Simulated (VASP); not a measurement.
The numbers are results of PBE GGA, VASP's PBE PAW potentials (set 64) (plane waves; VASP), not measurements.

A VASP calculation is set up with these files.

### POSCAR
```
GaAs
1
    0.0000000000     2.8708749059     2.8708749059
    2.8708749059     0.0000000000     2.8708749059
    2.8708749059     2.8708749059     0.0000000000
Ga As
1 1
Direct
  0.0000000000   0.0000000000   0.0000000000
  0.2500000000   0.2500000000   0.2500000000
```

INCAR:
```
IBRION = 2
ENCUT = 500
LCHARG = .FALSE.
GGA = PE   ! PBE
SYSTEM = GaAs
LWAVE = .FALSE.
NELM = 100   ! most electronic steps
ISIF = 3   ! ions, shape and volume
SIGMA = 0.05   ! width (eV)
PREC = Accurate
ISMEAR = 0   ! Gaussian
NSW = 40   ! most ionic steps
EDIFFG = -0.02   ! ionic stop
ALGO = Normal
EDIFF = 1E-6   ! SCF stop (eV)
LREAL = .FALSE.
LMAXMIX = 4   ! l cut-off of mixed one-centre charges
LASPH = .TRUE.   ! aspherical one-centre terms
```

**KPOINTS**
```
Automatic mesh
0
Gamma
8 8 8
0 0 0
```

POTCAR, in this order: Ga_d As (PBE.64 set). Program: vasp_std.

What VASP printed:

OUTCAR:
```
 ion  position               nearest neighbor table
   1  0.000  0.000  0.000-   2 2.49   2 2.49   2 2.49   2 2.49
   2  0.250  0.250  0.250-   1 2.49   1 2.49   1 2.49   1 2.49
  LATTYP: Found a face centered cubic cell.
 ALAT       =     5.7417498118
 Subroutine PRICEL returns:
 Original cell was already a primitive cell.
 Subroutine GETGRP returns: Found 24 space group operations
The static configuration has the point symmetry T_d .
The dynamic configuration has the point symmetry T_d .
 Subroutine INISYM returns: Found 24 space group operations
 Subroutine IBZKPT returns following result:
 Found     29 irreducible k-points:

 Following reciprocal coordinates:
            Coordinates               Weight
  0.000000  0.000000  0.000000      1.000000
  0.125000  0.000000  0.000000      8.000000
  0.250000  0.000000  0.000000      8.000000
  0.375000  0.000000  0.000000      8.000000
  0.500000  0.000000  0.000000      4.000000
  0.125000  0.125000  0.000000      6.000000
  0.250000  0.125000  0.000000     24.000000
  0.375000  0.125000  0.000000     24.000000
  0.500000  0.125000  0.000000     24.000000
 -0.375000  0.125000  0.000000     24.000000
 -0.250000  0.125000  0.000000     24.000000
 -0.125000  0.125000  0.000000     12.000000
  0.250000  0.250000  0.000000      6.000000
  0.375000  0.250000  0.000000     24.000000
  0.500000  0.250000  0.000000     24.000000
 -0.375000  0.250000  0.000000     24.000000
 -0.250000  0.250000  0.000000     12.000000
  0.375000  0.375000  0.000000      6.000000
  0.500000  0.375000  0.000000     24.000000
 -0.375000  0.375000  0.000000     12.000000
  0.500000  0.500000  0.000000      3.000000
  0.375000  0.250000  0.125000     24.000000
  0.500000  0.250000  0.125000     48.000000
 -0.375000  0.250000  0.125000     24.000000
  0.500000  0.375000  0.125000     24.000000
 -0.375000  0.375000  0.125000     48.000000
 -0.250000  0.375000  0.125000     24.000000
 -0.375000  0.500000  0.125000     12.000000
 -0.250000  0.500000  0.250000      6.000000
   k-points           NKPTS =     29   k-points in BZ     NKDIM =     29   number of bands    NBANDS=     13
   number of dos      NEDOS =    301   number of ions     NIONS =      2
   total plane-waves  NPLWV =  27000
   dimension x,y,z NGX =    30 NGY =   30 NGZ =   30
   dimension x,y,z NGXF=    60 NGYF=   60 NGZF=   60
   ions per type =               1   1
   PREC   = accura    normal or accurate (medium, high low for compatibility)
   ISTART =      0    job   : 0-new  1-cont  2-samecut
   ICHARG =      2    charge: 1-file 2-atom 10-const
   ISPIN  =      1    spin polarized calculation?
   LNONCOLLINEAR =      F non collinear calculations
   LSORBIT =      F    spin-orbit coupling
   INIWAV =      1    electr: 0-lowe 1-rand  2-diag
   ENCUT  =  500.0 eV  36.75 Ry    6.06 a.u.   7.40  7.40  7.40*2*pi/ulx,y,z
   NELM   =    100;   NELMIN=  2; NELMDL= -5     # of ELM steps
   EDIFF  = 0.1E-05   stopping-criterion for ELM
   LREAL  =      F    real-space projection
   NLSPLINE    = F    spline interpolate recip. space projectors
   LMAXMIX     =    4 max onsite mixed and CHGCAR
   VOSKOWN=      0    Vosko Wilk Nusair interpolation
   EDIFFG = -.2E-01   stopping-criterion for IOM
   NSW    =     40    number of steps for IOM
   NBLOCK =      1;   KBLOCK =     40    inner block; outer block
   IBRION =      2    ionic relax: 0-MD 1-quasi-New 2-CG
   NFREE  =      1    steps in history (QN), initial steepest desc. (CG)
   ISIF   =      3    stress and relaxation
   ISYM   =      2    0-nonsym 1-usesym 2-fastsym
   TEIN   =    0.0    initial temperature
   TEBEG  =    0.0;   TEEND  =   0.0 temperature during run
   SMASS  =  -3.00    Nose mass-parameter (am)
...
```

**OSZICAR**
```
       N       E                     dE             d eps       ncg     rms          rms(c)
DAV:   1     0.755039066110E+02    0.75504E+02   -0.89747E+03   770   0.179E+03
DAV:   2    -0.250782211319E+01   -0.78012E+02   -0.75792E+02   809   0.313E+02
DAV:   3    -0.832251805403E+01   -0.58147E+01   -0.57393E+01   949   0.733E+01
DAV:   4    -0.842101737111E+01   -0.98499E-01   -0.98458E-01   875   0.106E+01
DAV:   5    -0.842238681572E+01   -0.13694E-02   -0.13694E-02   944   0.105E+00    0.277E+00
DAV:   6    -0.828627282589E+01    0.13611E+00   -0.25814E-01  1156   0.927E+00    0.167E+00
DAV:   7    -0.826971247427E+01    0.16560E-01   -0.67271E-02   985   0.203E+00    0.557E-01
DAV:   8    -0.827053110368E+01   -0.81863E-03   -0.10063E-02   854   0.139E+00    0.917E-02
DAV:   9    -0.827093471834E+01   -0.40361E-03   -0.10719E-03   934   0.468E-01    0.559E-02
DAV:  10    -0.827100028572E+01   -0.65567E-04   -0.78055E-05   973   0.951E-02    0.302E-02
DAV:  11    -0.827105524203E+01   -0.54956E-04   -0.87091E-05   814   0.783E-02    0.400E-03
DAV:  12    -0.827105561323E+01   -0.37120E-06   -0.13292E-06   696   0.184E-02
   1 F= -.82710556E+01 E0= -.82710514E+01  d E =-.827106E+01
       N       E                     dE             d eps       ncg     rms          rms(c)
DAV:   1    -0.827520605883E+01   -0.41508E-02   -0.55107E-02   969   0.470E+00    0.364E-01
DAV:   2    -0.827208393188E+01    0.31221E-02   -0.57199E-03   934   0.172E+00    0.168E-01
DAV:   3    -0.827128162896E+01    0.80230E-03   -0.10623E-03   989   0.650E-01    0.356E-02
DAV:   4    -0.827120973194E+01    0.71897E-04   -0.91179E-05   844   0.150E-01    0.125E-02
DAV:   5    -0.827119880801E+01    0.10924E-04   -0.68202E-06   895   0.395E-02    0.292E-03
DAV:   6    -0.827119854025E+01    0.26777E-06   -0.58780E-07   417   0.131E-02
   2 F= -.82711985E+01 E0= -.82711850E+01  d E =-.142927E-03
```

**OUTCAR**
```
------------------------ aborting loop because EDIFF is reached ----------------------------------------
  FORCE on cell =-STRESS in cart. coord.  units (eV):
  Direction    XX          YY          ZZ          XY          YZ          ZX
  --------------------------------------------------------------------------------------
  Total       -0.0281186     -0.0281186     -0.0281186     -0.0000000      0.0000000      0.0000000
  in kB       -0.9471160     -0.9471160     -0.9471160     -0.0000000      0.0000000      0.0000000
  external PRESSURE =      -0.9471160 kB  Pullay stress =       0.0000000 kB
  volume of cell :       47.57
      direct lattice vectors                 reciprocal lattice vectors
     0.000000000  2.875789603  2.875789603    -0.173865292  0.173865292  0.173865292
     2.875789603  0.000000000  2.875789603     0.173865292 -0.173865292  0.173865292
     2.875789603  2.875789603  0.000000000     0.173865292  0.173865292 -0.173865292
  FREE ENERGIE OF THE ION-ELECTRON SYSTEM (eV)
  ---------------------------------------------------
  free  energy   TOTEN  =        -8.2711985402 eV

  energy  without entropy=       -8.2711715066  energy(sigma->0) =       -8.27118502

 reached required accuracy - stopping structural energy minimisation
```
(Selected blocks of OUTCAR.)

File CONTCAR:
```
GaAs
   1.00000000000000
     0.0000000000000000    2.8757896026525906    2.8757896026525906
     2.8757896026525906    0.0000000000000000    2.8757896026525906
     2.8757896026525906    2.8757896026525906    0.0000000000000000
  Ga              As
     1     1
Direct
     1.0000000000000000    1.0000000000000000    0.0000000000000000
     0.2500000000000000    0.2500000000000000    0.2500000000000000
```

The compound is GaAs in the zinc blende structure. This run relaxes it. Symmetry was kept, so distortions that lower it aren't found.
